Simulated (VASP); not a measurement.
Calculation: PBEsol GGA, VASP's PBE PAW potentials (set 64) (plane waves; VASP 6.6.1).

VASP input:

### POSCAR
```
CdTe
1.0
  0.0000000000   3.0766267012   3.0766267012
  3.0766267012   0.0000000000   3.0766267012
  3.0766267012   3.0766267012   0.0000000000
Cd Te
1 1
direct
  0.0000000000   0.0000000000   0.0000000000
  0.2500000000   0.2500000000   0.2500000000
```

**INCAR**
```
! general
SYSTEM  = CdTe
PREC    = Accurate
ENCUT   = 480   ! plane-wave cut-off (eV)
LREAL   = .FALSE.
LASPH   = .TRUE.

! electronic loop
EDIFF   = 1E-7   ! SCF stop (eV)
NELM    = 100   ! most electronic steps
ALGO    = Normal   ! blocked Davidson
LMAXMIX = 4   ! l cut-off of mixed one-centre charges

! smearing
ISMEAR  = 0
SIGMA   = 0.05   ! width (eV)

! functional
GGA     = PS

! ions
IBRION  = 2   ! conjugate gradients
NSW     = 40   ! most ionic steps
ISIF    = 3   ! ions, shape and volume
EDIFFG  = -0.01
PSTRESS = 100   ! kbar

! output
LWAVE   = .FALSE.
LCHARG  = .FALSE.
```

KPOINTS:
```
Automatic mesh
0
Gamma
6 6 6
0 0 0
```

POTCAR, in this order: Cd Te (PBE.64 set). Program: vasp_std.

The run wrote:

OUTCAR:
```
 ion  position               nearest neighbor table
   1  0.000  0.000  0.000-   2 2.66   2 2.66   2 2.66   2 2.66
   2  0.250  0.250  0.250-   1 2.66   1 2.66   1 2.66   1 2.66
  LATTYP: Found a face centered cubic cell.
 ALAT       =     6.1532534024
 Subroutine PRICEL returns:
 Original cell was already a primitive cell.
 Subroutine GETGRP returns: Found 24 space group operations
The static configuration has the point symmetry T_d .
The dynamic configuration has the point symmetry T_d .
 Subroutine INISYM returns: Found 24 space group operations
 Subroutine IBZKPT returns following result:
 Found     16 irreducible k-points:

 Following reciprocal coordinates:
            Coordinates               Weight
  0.000000  0.000000  0.000000      1.000000
  0.166667  0.000000  0.000000      8.000000
  0.333333  0.000000  0.000000      8.000000
  0.500000  0.000000  0.000000      4.000000
  0.166667  0.166667  0.000000      6.000000
  0.333333  0.166667  0.000000     24.000000
  0.500000  0.166667  0.000000     24.000000
 -0.333333  0.166667  0.000000     24.000000
 -0.166667  0.166667  0.000000     12.000000
...
```

File OSZICAR:
```
       N       E                     dE             d eps       ncg     rms          rms(c)
DAV:   1     0.103447199384E+03    0.10345E+03   -0.83914E+03   416   0.115E+03
DAV:   2    -0.161652822745E+01   -0.10506E+03   -0.10166E+03   441   0.282E+02
DAV:   3    -0.544342423624E+01   -0.38269E+01   -0.38199E+01   516   0.576E+01
DAV:   4    -0.547598383086E+01   -0.32560E-01   -0.32556E-01   561   0.461E+00
DAV:   5    -0.547613987060E+01   -0.15604E-03   -0.15604E-03   521   0.263E-01    0.802E+00
DAV:   6    -0.522930791262E+01    0.24683E+00   -0.56148E-01   461   0.118E+01    0.620E+00
DAV:   7    -0.520805701050E+01    0.21251E-01   -0.14403E-01   456   0.307E+00    0.220E+00
DAV:   8    -0.520694221932E+01    0.11148E-02   -0.14321E-02   436   0.176E+00    0.659E-01
DAV:   9    -0.520689491196E+01    0.47307E-04   -0.83887E-04   466   0.379E-01    0.200E-01
DAV:  10    -0.520690997313E+01   -0.15061E-04   -0.13368E-04   456   0.110E-01    0.660E-02
DAV:  11    -0.520692572498E+01   -0.15752E-04   -0.43340E-05   474   0.679E-02    0.367E-02
DAV:  12    -0.520692394079E+01    0.17842E-05   -0.42842E-06   474   0.249E-02    0.168E-02
DAV:  13    -0.520692373612E+01    0.20467E-06   -0.27976E-06   456   0.125E-02    0.138E-02
DAV:  14    -0.520692375813E+01   -0.22011E-07   -0.36803E-07   446   0.482E-03
   1 F= -.15715939E+01 E0= -.15715939E+01  d E =-.157159E+01
```

OUTCAR:
```
------------------------ aborting loop because EDIFF is reached ----------------------------------------
  FORCE on cell =-STRESS in cart. coord.  units (eV):
  Direction    XX          YY          ZZ          XY          YZ          ZX
  --------------------------------------------------------------------------------------
  Total        3.6323070      3.6323070      3.6323070     -0.0000000      0.0000000     -0.0000000
  in kB       99.9168462     99.9168462     99.9168462     -0.0000000      0.0000000     -0.0000000
  external PRESSURE =      -0.0831538 kB  Pullay stress =     100.0000000 kB
  volume of cell :       58.24
      direct lattice vectors                 reciprocal lattice vectors
     0.000000000  3.076626701  3.076626701    -0.162515654  0.162515654  0.162515654
     3.076626701  0.000000000  3.076626701     0.162515654 -0.162515654  0.162515654
     3.076626701  3.076626701  0.000000000     0.162515654  0.162515654 -0.162515654
  FREE ENERGIE OF THE ION-ELECTRON SYSTEM (eV)
  ---------------------------------------------------
  free  energy   TOTEN  =        -5.2069237581 eV

  energy  without entropy=       -5.2069237581  energy(sigma->0) =       -5.20692376
  enthalpy is  TOTEN    =        -1.5715938637 eV   P V=        3.6353298944

 reached required accuracy - stopping structural energy minimisation
```
(Selected blocks of OUTCAR.)

The compound is CdTe in the zinc blende structure. It was relaxed first under an external pressure of 10 GPa. The run keeps the zinc blende structure it starts from, though at this pressure real CdTe takes denser structures with higher coordination.
